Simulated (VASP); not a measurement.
VASP runs on NdCrO3 (space group Pm-3m) share one base input (PBEsol GGA, plane waves, VASP's PBE PAW potentials (set 64)) and change the settings named in each case.

### INCAR
```
ISPIN = 2   ! spin-polarised
GGA = PS   ! PBEsol
ISIF = 2
ISMEAR = 0   ! Gaussian
NELM = 100
LMAXMIX = 6   ! l cut-off of mixed one-centre charges
LCHARG = .FALSE.
ALGO = Normal   ! blocked Davidson
LREAL = .FALSE.   ! projection in real space or not
ENCUT = 400   ! plane-wave cut-off (eV)
SIGMA = 0.272   ! width (eV)
MAGMOM = 2*3.0 3*0.0
SYSTEM = NdCrO3
LASPH = .TRUE.   ! aspherical one-centre terms
LWAVE = .FALSE.
EDIFF = 1E-6
LORBIT = 11
PREC = Accurate
```

File KPOINTS:
```
Automatic mesh
0
Gamma
6 6 6
0 0 0
```

POSCAR:
```
NdCrO3
1.0
  3.7843150000   0.0000000000   0.0000000000
  0.0000000000   3.7843150000   0.0000000000
  0.0000000000   0.0000000000   3.7843150000
Nd Cr O
1 1 3
direct
  0.0000000000   0.0000000000   0.0000000000
  0.5000000000   0.5000000000   0.5000000000
  0.0000000000   0.5000000000   0.5000000000
  0.5000000000   0.5000000000   0.0000000000
  0.5000000000   0.0000000000   0.5000000000
```

POTCAR, in this order: Nd Cr_pv O (PBE.64 set). Program: vasp_std.

```json
[
 {"change": "base run", "E(σ→0) (eV/atom)": "-9.2209", "pressure (GPa)": "-2.95", "−TS (eV)": "-0.2394"},
 {"change": "GGA_COMPAT = .FALSE., ISPIN removed, LNONCOLLINEAR = .TRUE., LSORBIT = .TRUE., MAGMOM = 0.0 0.0 3.0 0.0 0.0 3.0 0.0 0.0 0.0 0.0 0.0 0.0 0.0 0.0 0.0, program vasp_ncl", "E(σ→0) (eV/atom)": "-9.3079", "pressure (GPa)": "…", "−TS (eV)": "…"},
 {"change": "LDAU = .TRUE., LDAUJ = 0 0 0, LDAUL = -1 2 -1, LDAUTYPE = 2, LDAUU = 0 6.0 0", "E(σ→0) (eV/atom)": "-8.4483", "pressure (GPa)": "5.51", "−TS (eV)": "-0.2247"}
]
```

What belongs in the gaps?

- GGA_COMPAT = .FALSE., ISPIN removed, LNONCOLLINEAR = .TRUE., LSORBIT = .TRUE., MAGMOM = 0.0 0.0 3.0 0.0 0.0 3.0 0.0 0.0 0.0 0.0 0.0 0.0 0.0 0.0 0.0, program vasp_ncl, pressure (GPa): -2.87
- GGA_COMPAT = .FALSE., ISPIN removed, LNONCOLLINEAR = .TRUE., LSORBIT = .TRUE., MAGMOM = 0.0 0.0 3.0 0.0 0.0 3.0 0.0 0.0 0.0 0.0 0.0 0.0 0.0 0.0 0.0, program vasp_ncl, −TS (eV): -0.2301

Energies of different potentials or functionals have different zeros.  At 400 eV the pressure can carry a Pulay error. All rows use the 6×6×6 mesh, which isn't shown to be converged: on a 4×4×4 mesh the base settings give -9.1331 eV/atom and -10.18 GPa, through the mesh itself or another electronic state. The differences between rows may therefore not be those of the settings alone.

Left out are runs that ran out of time, are held back, or changed the cell or the kind of run, fixed moments of cells without a moment, rows past the twelfth, gaps on odd meshes, pressures of charged cells and columns that move by less than the noise.

The structure was generated: NdCrO3 was put into an ordered model structure, which need not be its known phase. The cell was not relaxed at this level. The Nd and Cr moments were started parallel; a cell with one Cr atom can't hold antiferromagnetic order among the Cr atoms. No U acts on the Nd 4f shell.
